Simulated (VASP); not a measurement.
Consider the following.

```
CELL_PARAMETERS angstrom
      0.00000     1.75175     1.75175
      1.75175     0.00000     1.75175
      1.75175     1.75175     0.00000
ATOMIC_POSITIONS crystal
  Mn 0.00000 0.00000 0.00000
```
Starting moments (μB, in the order of the record's atoms Mn): 1.0.

Method: r2SCAN meta-GGA, VASP's PBE PAW potentials (set 64) (plane waves; VASP). Run with 400 eV cut-off, 20×20×20 Γ-centred mesh, tetrahedra with Blöchl corrections, potentials Mn_pv.

The moments were started parallel, and other spin orders were not tried in this run.

Question: Give the spin-up energies of bands 4 to 9 at the high-symmetry points, in eV from the Fermi level.

Answer: 
```json
[
 {"band": "4", "Γ": "-8.70", "X": "-5.34", "U": "-4.35", "L": "-4.83", "W": "-4.12"},
 {"band": "5", "Γ": "-1.33", "X": "-4.19", "U": "-3.45", "L": "-1.82", "W": "-2.41"},
 {"band": "6", "Γ": "-1.33", "X": "0.87", "U": "-0.96", "L": "-1.82", "W": "-2.41"},
 {"band": "7", "Γ": "-1.33", "X": "1.91", "U": "-0.04", "L": "0.49", "W": "-0.41"},
 {"band": "8", "Γ": "-0.25", "X": "1.91", "U": "1.47", "L": "1.35", "W": "1.91"},
 {"band": "9", "Γ": "-0.25", "X": "3.57", "U": "8.06", "L": "1.35", "W": "10.15"}
]
```

Question: Give the spin-down energies of bands 4 to 9 at the high-symmetry points, in eV from the Fermi level.

Answer: 
```
band      Γ      X      U      L      W
----  -----  -----  -----  -----  -----
4     -8.77  -4.20  -3.20  -4.45  -2.88
5     -0.68  -3.72  -2.92  -0.40  -1.94
6     -0.68   2.64  -0.48  -0.40  -1.94
7     -0.68   2.64   2.11   0.38   1.66
8      1.95   3.17   2.19   2.72   2.64
9      1.95   3.70   8.45   2.72  10.54
```

It has no gap at this level: it comes out as a metal or semimetal.

The structure comes from a measured Mn entry (Fm-3m) of the Crystallography Open Database, whose conditions weren't checked. It was relaxed first.
